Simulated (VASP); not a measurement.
Input of a VASP 6.6.1 run:

Contents of INCAR:

```
PREC = Accurate
ENCUT = 520
EDIFF = 1E-6
ISMEAR = 1
SIGMA = 0.1
LREAL = F
LASPH = T
NELM = 100
ALGO = Normal
ISIF = 2
LWAVE = F
LCHARG = F
LDIPOL = T
IDIPOL = 3
DIPOL = 0.5 0.5 0.513
GGA = CA
NBANDS = 25
```

Contents of KPOINTS:

```
regular mesh
0
Gamma
  12 12 1
```

File POSCAR:

```
Mg3MoS2
1.0
    3.1199601720      0.0000000000      0.0000000000
   -1.5599800860      2.7019647678      0.0000000000
    0.0000000000      0.0000000000     24.9032811654
Mg S Mo
3 2 1
Direct
    0.6666666667      0.3333333333      0.2810874581
    0.3333333333      0.6666666667      0.3809727685
    0.6666666667      0.3333333333      0.4796677288
    0.6666666667      0.3333333333      0.5824445931
    0.6666666667      0.3333333333      0.7081300059
    0.0000000000      1.0000000000      0.6457148315
```

Potentials or basis: VASP PAW LDA potentials, release 64 (Mg, S, Mo_sv).

Command:

```sh
$ cat potpaw_LDA.64/Mg/POTCAR potpaw_LDA.64/S/POTCAR potpaw_LDA.64/Mo_sv/POTCAR > POTCAR
$ mpirun -np 1 vasp_std > vasp.out
```

Problem. Predict the band gap on the k mesh.

Solution. None (metal or under the smearing width).

Problem. Estimate the largest force.

Solution. 0.047 eV/Å.

Forces on the atoms (eV/Å):
```
Mg   0.000  0.000  0.002
Mg   0.000  0.000  0.009
Mg   0.000  0.000  0.017
S    0.000  0.000 -0.047
S    0.000  0.000  0.030
Mo   0.000  0.000 -0.011
```

Timing: the LDA single point behind this (6 atoms in its input) needed 97 s of wall time on one MPI rank of Intel Xeon 6975P-C (Granite Rapids). The host was shared, so the time is rough.
